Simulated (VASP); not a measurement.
VASP runs on Ni (space group Fm-3m) share one base input (PBE GGA, plane waves, VASP's PBE PAW potentials (set 64)) and change the settings named in each case.

**INCAR**
```
ALGO = Normal
EDIFF = 1E-6
ENCUT = 300
GGA = PE
ISIF = 2
ISMEAR = 0
ISPIN = 2
LASPH = .True.
LCHARG = .False.
LMAXMIX = 4
LORBIT = 11
LREAL = .False.
LWAVE = .False.
NELM = 100
PREC = Accurate
SIGMA = 0.05
SYSTEM = Ni
```

KPOINTS:
```
kpoints
0
gamma
11 11 11
```

POSCAR:
```
Ni
1
    0.0000000000     1.7549510000     1.7549510000
    1.7549510000     0.0000000000     1.7549510000
    1.7549510000     1.7549510000     0.0000000000
Ni
1
Direct
  0.0000000000   0.0000000000   0.0000000000
```

POTCAR, in this order: Ni (PBE.64 set). Program: vasp_std. The INCAR's line for the spin-polarised start is left out here.

Problem. The input is changed, and against the base run the energy per atom (σ→0) hardly moves; the pressure falls by 0.60 GPa; the cell moment is nearly the same. Which change was made?
A) EDIFF = 1E-04
B) EDIFF = 1E-08
C) EDIFF = 1E-10
D) EDIFF = 1E-03

Solution. A, EDIFF = 1E-04

At this cut-off the stress carries a Pulay error, which pulls relaxed volumes low. The run has a spin-polarised start.

The structure comes from a computed database's Ni entry; how it stands against other phases isn't given here. The cell was not relaxed at this level.
